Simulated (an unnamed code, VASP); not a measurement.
Two plane-wave programs on TiSe

File INCAR:

```
ALGO     = Normal         # electronic algorithm
EDIFF    = 1E-7           # SCF threshold, eV
ENCUT    = 520            # plane-wave cutoff, eV
GGA      = PS             # functional
ISIF     = 2              # what is computed and relaxed
ISMEAR   = -1             # smearing method
LASPH    = True           # aspherical terms in the spheres
LCHARG   = False          # write CHGCAR
LREAL    = False          # projectors in reciprocal space
LWAVE    = False          # write WAVECAR
NBANDS   = 26             # bands
NELM     = 60             # most SCF steps
PREC     = Accurate       # precision mode
SIGMA    = 0.05           # smearing width, eV
```

The input KPOINTS:

```
k-points
0
Gamma
  9 9 5
```

File POSCAR:

```
TiSe
1.0
    3.5108995090      0.0000000000      0.0000000000
   -1.7554497545      3.0405281650      0.0000000000
    0.0000000000      0.0000000000      6.1359356409
Se Ti
2 2
Direct
    0.6666666667      0.3333333333      0.7500000000
    0.3333333333      0.6666666667      0.2500000000
    0.0000000000      0.0000000000      0.5000000000
    0.0000000000      0.0000000000      0.0000000000
```

The input input.yaml:

```yaml
crystal:
  lattice:
    - [3.510899509, 0.0, 0.0]
    - [-1.7554497545, 3.040528165, 0.0]
    - [0.0, 0.0, 6.1359356409]
  atoms:
    - { symbol: Se, position: [0.6666666667, 0.3333333333, 0.75] }
    - { symbol: Se, position: [0.3333333333, 0.6666666667, 0.25] }
    - { symbol: Ti, position: [0.0, 0.0, 0.5] }
    - { symbol: Ti, position: [0.0, 0.0, 0.0] }
hamiltonian:
  xc: pbesol
  pseudopotentials: { kind: paw }
kpoints:
  mp_grid: { grid: [9, 9, 5] }
scf:
  occupations: { method: fermi_dirac, width: 0.05 }
output:
  forces: true
  stress: true
  eigenvalues: true
```

Change from the starting cell: volume scaled by 0.96.

Alike in both runs: task single point; functional PBEsol; k mesh 9 × 9 × 5; occupations fermi-dirac, width 0.05 eV; no spin polarisation.

|  | VASP | unnamed code |
| --- | --- | --- |
| version | VASP 6.6.1 | unnamed code |
| potentials or method | VASP PAW PBE potentials, release 64 (Se, Ti_sv) | unnamed-code PAW |
| plane-wave cutoff (eV) | 520 | 420 |
| valence electrons in the cell | 36 | 56 |

|  | VASP | unnamed code | unnamed code less VASP |
| --- | --- | --- | --- |
| gap on the k mesh at the Fermi level (eV) | none | none | - |
| pressure (GPa) | 5.1 | 4.7 | -0.31 |
| largest component of the traceless stress (GPa) | 8.05 | 8.04 | -0.007 |

A gap of «none» marks a metal or a gap that the smearing closes. With one functional, cell and mesh, what is left measures potentials, basis and numerics. The two sets of potentials don't hold the same shells in valence.

Caveats: the PAW data sets were made with another functional, which shifts forces and pressure a little (VASP); the PAW data sets come from PBE, with cores solved anew for the run's functional, which leaves a small shift of forces and pressure (unnamed code).

How long it took:

|  | VASP | unnamed code |
| --- | --- | --- |
| wall time | not given | 4.3 s |
| run on | 1 core | 1 thread |
| processor | Intel Xeon Platinum 8559C (Emerald Rapids) | Intel Xeon at 2.3 GHz |
| launch command | `mpirun -np 1 vasp_std > vasp.out` | `dft run input.yaml --threads 1 --pin off --max-ram 3584MiB --backend cpu --events-out ev --progress --plain --runs-dir out` |

Each run was timed once on a host shared with other jobs, which can slow it. A time includes anything else that the run computed. The unnamed code was a development build. These times show the scale of the cost.
